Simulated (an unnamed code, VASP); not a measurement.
# WSeS (2H-WS2 under 2H-WSe2, AA'): VASP beside the unnamed code

One calculation is typed for both programs; each brings its own data sets. How far apart do they land? Of the first pair: The structure shown is the start of the unnamed-code relaxation below; VASP solves that cell, so the two are compared at the walk's first step.

Calculated with the unnamed code; plane waves, with VASP 6.6.1 beside it; PBE with D3(BJ).

## (1) The starting structure

The cell holds 6 atoms: 2 S, 2 W and 2 Se. Its edges and angles: a = 3.250 Å, b = 3.250 Å, c = 51.566 Å, α = 90.0°, β = 90.0°, γ = 120.0°. Vacuum lies along c.

## (2) the unnamed code: relaxation, PBE with D3(BJ)

The unnamed code runs on its default PAW (the set named soft_2) files.

The two programs are compared at the cell with which this relaxation starts, whose forces are those of its first step.

The input, input.yaml:

```yaml
crystal:
  lattice:
    - [3.25, 0.0, 0.0]
    - [-1.625, 2.8145825623, 0.0]
    - [0.0, 0.0, 51.565968168]
  atoms:
    - { symbol: S, position: [0.3333333333, 0.6666666667, 0.4004579131] }
    - { symbol: W, position: [0.0, 0.0, 0.4341586305] }
    - { symbol: S, position: [0.3333333333, 0.6666666667, 0.4678593478] }
    - { symbol: Se, position: [0.0, 0.0, 0.5270068846] }
    - { symbol: W, position: [0.3333333333, 0.6666666667, 0.5632744857] }
    - { symbol: Se, position: [0.0, 0.0, 0.5995420869] }
  periodic: [true, true, false]
kpoints:
  mp_grid: { grid: [12, 12, 1] }
hamiltonian:
  xc: pbe
  dispersion: d3bj
scf:
  occupations: { method: fermi_dirac, width: 0.05 }
  convergence: { dr2_threshold: 1.0e-09 }
relax:
  f_tol: 0.004
  max_steps: 90
  cell: {}
output:
  write_potential: true
  write_density: true
  volumetric_format: npy
```

Run with:

```bash
dft run input.yaml --threads 4 --pin off --max-ram 8192MiB --backend cpu --events-out ev --progress --plain --runs-dir out
```

Numbers of over 12 decimals in the logs are rounded to 6 here.

Output:

```text
Warning: relax.cell: scf.convergence.dr2_threshold = 1e-9 eV is looser than the 1.46088670929e-10 eV advised for a relaxation that steers and ends on the stress (1e-10 eV for each atom of the cell: 6, times the square of relax.cell.stress_2d_tol = 0.05 N/m over 20.3 Å (the atoms' height at the walk's start and 5 Å past either face), 2.467e-2 GPa, over a crystal's default 0.05). What an SCF threshold leaves in a stress goes as its square root, and in the free energy as the threshold itself, and one threshold admits the most on a small cell: [figures from the program's tests cut] Set scf.convergence.dr2_threshold to 1.46088670929e-10 eV or tighter. [rest of the remark cut]
Engine: dft, x86_64-unknown-linux-gnu
Pseudopotentials: kind: paw
Pseudopotential: S, paw, valence charge 6, recommended cutoff 420 eV (normal), S.paw
Pseudopotential: W, paw, valence charge 14, recommended cutoff 420 eV (normal), W.paw
Pseudopotential: Se, paw, valence charge 16, recommended cutoff 420 eV (normal), Se.paw
Functional definition: PBE
  parameter kappa = 0.804
  parameter beta = 0.066725
  exchange = pbe_x(kappa = kappa, mu = beta*pi^2/3)
  correlation = pbe_c(beta = beta)
Crystal: 6 atoms, lattice volume = 471.694 Å³
Basis set: ecut = 420 eV, 9425 PW (Γ), exchange–correlation on 48×48×720 points (8 copies of the dense FFT grid, shifted against one another)
Bands: 44, of which v1, the nominal top of the filled ones, is band 36 counted from 1 (35 counted from 0)
Symmetry: 6 space group operations
Space group: P3m1 (ITA 156), of the structure as read, at distance tolerance 7.8e-5 Å
k-points: 19 of 144 (time reversal used)
Non-local potential: S, projectors of the file, l = 0: 2, l = 1: 2, l = 2: 2
Non-local potential: W, projectors of the file, l = 0: 3, l = 1: 2, l = 2: 2, l = 3: 1
Non-local potential: Se, projectors of the file, l = 0: 2, l = 1: 2, l = 2: 3, l = 3: 1
PAW form: soft (Blöchl's): semilocal exchange-correlation on the pseudo side does not see the compensation charge
PAW one-centre angular grid: S, 110 points (default); XC on 64 Gauss nodes
PAW one-centre angular grid: W, 590 points (default); XC on 64 Gauss nodes
PAW one-centre angular grid: Se, 590 points (default); XC on 64 Gauss nodes
Initial density: superposition of atomic densities (neutral atoms: chi_scale 0, normalization atom), corrected by the library's trained network
Initial wavefunctions: pseudopotential atomic-orbital guess
Functional: x = pbe(κ = 0.804, μ = 0.219515), c = pbe(β = 0.066725)
SCF iter   1: F=—  HF=-33517.163207 eV  |F-HF|=—  |Δ(HF+E_count)|=         —  Δρ=2.75e-3  dr2=1.23e-1  ethr=1.77e-3  ⟨swp⟩=14.1  Hψ=4917  notcnv=0
preconditioner: auto → Resta (q_TF=auto, 1.995 Å⁻¹)  ε∞=2.7  [insulator: Δε(μ)=0.935 eV  Ē_g=7.760 eV  σ=0.050 eV  W_gap=1.00  n_scr=32 (ndim 8)  ℏωp=10.3 eV  f_vac=0.729  D(μ)=0.00/eV (n_scr^D=0)  ε∞_Penn≈2.7  vacuum switching on, ρ_ref=4.4e-3 e/Å³]
SCF iter   2: F=—  HF=-33517.187595 eV  |F-HF|=—  |Δ(HF+E_count)|=   2.44e-2  Δρ=2.71e-3  dr2=3.67e-1  ethr=1.71e-4  ⟨swp⟩=4.4  Hψ=1884  notcnv=0  defer=24
SCF iter   3: F=—  HF=-33517.165109 eV  |F-HF|=—  |Δ(HF+E_count)|=   2.25e-2  Δρ=1.16e-3  dr2=1.54e-2  ethr=1.71e-4  ⟨swp⟩=3.2  Hψ=1290  notcnv=0  defer=24
SCF iter   4: F=—  HF=-33517.168148 eV  |F-HF|=—  |Δ(HF+E_count)|=   3.04e-3  Δρ=7.71e-4  dr2=1.33e-2  ethr=2.14e-5  ⟨swp⟩=2.8  Hψ=1396  notcnv=0  defer=24
SCF iter   5: F=—  HF=-33517.167169 eV  |F-HF|=—  |Δ(HF+E_count)|=   9.79e-4  Δρ=1.96e-4  dr2=1.88e-4  ethr=1.84e-5  ⟨swp⟩=2.4  Hψ=1049  notcnv=0  defer=24
SCF iter   6: F=—  HF=-33517.167281 eV  |F-HF|=—  |Δ(HF+E_count)|=   1.12e-4  Δρ=1.19e-4  dr2=2.13e-4  ethr=2.61e-7  ⟨swp⟩=3.5  Hψ=1893  notcnv=0  defer=24
SCF iter   7: F=—  HF=-33517.167283 eV  |F-HF|=—  |Δ(HF+E_count)|=   2.32e-6  Δρ=4.69e-5  dr2=4.38e-5  ethr=2.61e-7  ⟨swp⟩=2.7  Hψ=1142  notcnv=0  defer=24
SCF iter   8: F=—  HF=-33517.167245 eV  |F-HF|=—  |Δ(HF+E_count)|=   3.87e-5  Δρ=1.70e-5  dr2=2.09e-6  ethr=6.08e-8  ⟨swp⟩=2.7  Hψ=1175  notcnv=0  defer=24
SCF iter   9: F=—  HF=-33517.167116 eV  |F-HF|=—  |Δ(HF+E_count)|=   1.28e-4  Δρ=7.50e-6  dr2=6.80e-7  ethr=2.90e-9  ⟨swp⟩=3.8  Hψ=1834  notcnv=0  defer=24
SCF iter  10: F=—  HF=-33517.167117 eV  |F-HF|=—  |Δ(HF+E_count)|=   1.59e-7  Δρ=4.51e-6  dr2=2.78e-7  ethr=9.45e-10  ⟨swp⟩=2.7  Hψ=1204  notcnv=0  defer=24
[...]
preconditioner: auto → Resta (q_TF=auto, 2.001 Å⁻¹)  ε∞=2.5  [insulator: Δε(μ)=0.977 eV  Ē_g=8.572 eV  σ=0.050 eV  W_gap=1.00  n_scr=32 (ndim 8)  ℏωp=10.4 eV  f_vac=0.744  D(μ)=0.00/eV (n_scr^D=0)  ε∞_Penn≈2.5  vacuum switching on, ρ_ref=5.3e-3 e/Å³]
[...]
SCF iter   8: F=—  HF=-33518.258375 eV  |F-HF|=—  |Δ(HF+E_count)|=   3.94e-8  Δρ=9.10e-7  dr2=5.87e-9  ethr=2.19e-10  ⟨swp⟩=3.5  Hψ=1798  notcnv=0
SCF iter   9: F=—  HF=-33518.258375 eV  |F-HF|=—  |Δ(HF+E_count)|=   5.07e-9  Δρ=3.48e-7  dr2=1.17e-9  ethr=8.15e-12  ⟨swp⟩=3.6  Hψ=1852  notcnv=0
SCF iter  10: F=-33518.258375 eV  HF=-33518.258375 eV  |F-HF|=9.17e-10  |Δ(HF+E_count)|=   1.26e-9  Δρ=2.45e-7  dr2=7.81e-10  ethr=1.39e-12  ⟨swp⟩=13.0  Hψ=6418  notcnv=0
SCF 6 converged in 10 iterations: F = -33518.258375 eV  dr2 = 7.81e-10
relax step   6: F+E_penalty+E_count = -33518.25837481 eV  Δ(F+E_penalty+E_count) = -4.071e-5 eV  max|allowed force component| = 7.215e-4 eV/Å  Δτ_max = 0.0050 Å  P = -0.006 N/m  Ω = 462.127 Å³  energy of the carried Pulay correction = +3.533e-4 eV  fix = [c, alpha, beta]  reactions: c +0.000 N/m  (10 SCF iters, accepted)
Initial wavefunctions: pseudopotential atomic-orbital guess (no wavefunctions were taken with the density)
iter 1 solved again at ethr=1.36e-7 eV; its pass at ethr=3.10e-3 eV (dr2=9.80e-5 eV) is discarded
SCF iter   1: F=—  HF=-33518.258099 eV  |F-HF|=—  |Δ(HF+E_count)|=         —  Δρ=1.64e-5  dr2=1.80e-7  ethr=1.36e-7  ⟨swp⟩=7.1  Hψ=9484  notcnv=0
preconditioner: auto → Resta (q_TF=auto, 2.001 Å⁻¹)  ε∞=2.5  [insulator: Δε(μ)=0.978 eV  Ē_g=8.572 eV  σ=0.050 eV  W_gap=1.00  n_scr=32 (ndim 8)  ℏωp=10.4 eV  f_vac=0.744  D(μ)=0.00/eV (n_scr^D=0)  ε∞_Penn≈2.5  vacuum switching on, ρ_ref=5.3e-3 e/Å³]
SCF iter   2: F=—  HF=-33518.257969 eV  |F-HF|=—  |Δ(HF+E_count)|=   1.30e-4  Δρ=8.46e-6  dr2=4.67e-8  ethr=2.50e-10  ⟨swp⟩=4.5  Hψ=2456  notcnv=0
SCF iter   3: F=—  HF=-33518.257969 eV  |F-HF|=—  |Δ(HF+E_count)|=   3.05e-8  Δρ=1.08e-6  dr2=1.34e-8  ethr=6.49e-11  ⟨swp⟩=2.9  Hψ=1633  notcnv=0
SCF iter   4: F=—  HF=-33518.257969 eV  |F-HF|=—  |Δ(HF+E_count)|=  3.27e-10  Δρ=6.47e-7  dr2=1.14e-8  ethr=1.86e-11  ⟨swp⟩=3.2  Hψ=1474  notcnv=0
SCF iter   5: F=—  HF=-33518.257969 eV  |F-HF|=—  |Δ(HF+E_count)|=   1.21e-9  Δρ=3.13e-7  dr2=1.84e-9  ethr=1.59e-11  ⟨swp⟩=1.8  Hψ=1059  notcnv=0
SCF iter   6: F=-33518.257969 eV  HF=-33518.257969 eV  |F-HF|=2.98e-10  |Δ(HF+E_count)|=  6.48e-10  Δρ=1.23e-7  dr2=3.44e-10  ethr=1.39e-12  ⟨swp⟩=16.7  Hψ=6879  notcnv=0
SCF 7 converged in 6 iterations: F = -33518.257969 eV  dr2 = 3.44e-10
relax step   7: F+E_penalty+E_count = -33518.25796910 eV  Δ(F+E_penalty+E_count) = +4.057e-4 eV  max|allowed force component| = 8.015e-4 eV/Å  Δτ_max = 0.0000 Å  P = -0.001 N/m  Ω = 462.127 Å³  fix = [c, alpha, beta]  reactions: c +0.000 N/m  stress off target by 7.42e-4 N/m on what of the cell is left free  SCF on the basis re-selected at this cell (its energy is not comparable with the rows above)  (6 SCF iters)
basis re-selected at this cell: Δ(F+E_penalty+E_count) = +4.057e-4 eV, ΔP = +0.005 N/m vs the last step (what re-selecting the basis moved, of the pressure what is left beyond the Pulay correction that the steps carried, after the strain that the cell walked since its last selection, with what the two solves' SCF thresholds leave and, on support functions, any second-order correction that the steps lacked; it is no m [...]
SCF converged after 6 iterations
Free energy (F): -33518.257969 eV
Harris-Foulkes:  -33518.257969 eV  (|F-HF|=2.98e-10)
Internal energy: -33518.257967 eV  (E = F + TS)
E sigma→0 (E₀):  -33518.257968 eV
Entropy (-TS):   -0.000002 eV (-0.000 meV/atom)
Fermi energy:    -4.545025 eV
--- Per-component energies (eV) ---
  E_band       = -2278.000879
  E_kinetic    = 1356.151013
  E_local      = -483841.163306  (includes V_loc(G=0)·N_el)
  E_nonlocal   = -1132.679801
  E_hartree    = 241007.267980
  E_xc         = -938.852155
  E_vxc        = -852.027595  (∫ρ·V_xc dr)
  E_paw        = -22148.548490  (= ΣΔE_a)
  E_vpaw       = 177.185995  (= ΣTr[D̂ρ^β])
  E_aug_tail   = -0.001320  (compensation charges beyond the density's cutoff)
  E_ewald      = 232181.891602
  E_disp       = -2.323491  (pairwise vdW)
  E_smearing   = -0.000002  (= −TS)
  E_closure    = -0.000000  (closes the sum)
  Σ components = -33518.257969   (vs F -33518.257969, Δ=0.00e0)
--- Forces (eV/Å), atoms counted from 1 ---
  atom   1  S      0.00000000     0.00000000     0.00045533
  atom   2  W      0.00000000    -0.00000000    -0.00011090
  atom   3  S      0.00000000     0.00000000     0.00080058
  atom   4  Se     0.00000000    -0.00000000    -0.00032304
  atom   5  W      0.00000000     0.00000000    -0.00044646
  atom   6  Se     0.00000000    -0.00000000    -0.00038077
  max |Σ_I F_I| component: 5.26e-6 eV/Å
--- 2D stress c σ (N/m, compression-positive) ---
       -0.000742       0.000000       0.000000
        0.000000      -0.000742       0.000000
        0.000000       0.000000       0.000000
  P = ½ c Tr σ = -0.0007 N/m
--- Band table (eV; the first three rows and the last of 19) ---
  k-point 0: bands = [... 32 lower, -5.9976, -5.9976, -5.8500, -5.1081, -2.9251, -2.9251, -2.7345, -2.7345, ... 4 higher]
  k-point 1: bands = [... 32 lower, -6.1919, -6.0585, -5.8519, -5.2548, -3.0060, -2.9201, -2.8389, -2.7136, ... 4 higher]
  k-point 2: bands = [... 32 lower, -6.6423, -6.3375, -6.0063, -5.6896, -3.2830, -3.0581, -3.0176, -2.7636, ... 4 higher]
  k-point 18: bands = [... 32 lower, -7.9157, -7.5716, -5.7541, -5.0394, -4.0610, -3.0602, -2.7231, -2.0435, ... 4 higher]
  the weakly bound empty levels are not read free of the cell's end (no_gap_told)
--- Relaxed structure (6 steps of the walk, 6 accepted, 1 SCFs on fresh bases) ---
  F+E_penalty+E_count = -33518.25796910 eV   max|allowed force component| = 8.015e-4 eV/Å   (the final SCF, on the basis selected at the relaxed cell)
  cell:  # Å, volume = 462.1269 Å³
    - [3.216872, 0.0, 0]
    - [-1.608436, 2.785892, 0]
    - [0, 0, 51.565968168]
  atoms:
    - { symbol: S, position: [0.333333, 0.666667, 0.407979] }
    - { symbol: W, position: [0, -3.700743415524894e-17, 0.438142] }
    - { symbol: S, position: [0.333333, 0.666667, 0.468280] }
    - { symbol: Se, position: [0, -3.700743415524894e-17, 0.526146] }
    - { symbol: W, position: [0.333333, 0.666667, 0.559294] }
    - { symbol: Se, position: [0, -3.700743415524894e-17, 0.592458] }
```

It took 2.6 min on 4 threads of Intel Xeon at 2.50GHz (Skylake/Cascade Lake), shared host; peak memory 1 GiB.

In the SCF lines HF is the Harris–Foulkes energy and dr2 the Hartree energy of the density residual, in eV; the loop may stop once dr2 is under the threshold and the program's other checks hold. Hψ counts applications of the Hamiltonian.

(Continued in part 2 of 2.)

[Lines on the potential files, build, host, timing and source positions are cut from VASP's logs without a mark.]

[Logs are printed without paths, hosts, clocks, repeated set-up lines and the standing remarks that a program may print on its own settings, such as how far it seeks lower states.]

[Hosts, paths, dates, database ids (printed as entryN), source tags and the programs' standing remarks are cut or masked in the printed files.]

[VASP runs that did not converge can be left out without a line of their own.]
